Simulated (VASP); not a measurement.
Given:

```
CELL_PARAMETERS angstrom
      0.00000     3.24450     3.24450
      3.24450     0.00000     3.24450
      3.24450     3.24450     0.00000
ATOMIC_POSITIONS crystal
  Sn 0.00000 0.00000 0.00000
  Sn 0.25000 0.25000 0.25000
```

Calculation: AM05 GGA, VASP's PBE PAW potentials (set 64) (plane waves; VASP 6.6.1). Run with 520 eV cut-off, 6×6×6 Γ-centred mesh, Gaussian smearing of 0.050 eV, potentials Sn_d.

Energy and stress use the plane-wave basis of the starting cell.

Problem. The ions, cell shape and volume are relaxed. What does this cell relax into?

Solution. 
```
CELL_PARAMETERS angstrom
      0.00000     3.27931     3.27931
      3.27931     0.00000     3.27931
      3.27931     3.27931     0.00000
ATOMIC_POSITIONS crystal
  Sn 0.00000 0.00000 0.00000
  Sn 0.25000 0.25000 0.25000
```
Space group Fd-3m (227), at a tolerance of 0.03 Å.

Problem. How do energy and volume change from the first to the last step?

Solution. The energy (σ→0) changes by -4.7 meV/atom and the volume by +3.3 %, in 3 ionic steps.

The compound is Sn in the diamond structure, grey tin, stable below 13 °C. This run relaxes it. Symmetry was kept, so distortions that lower it aren't found.
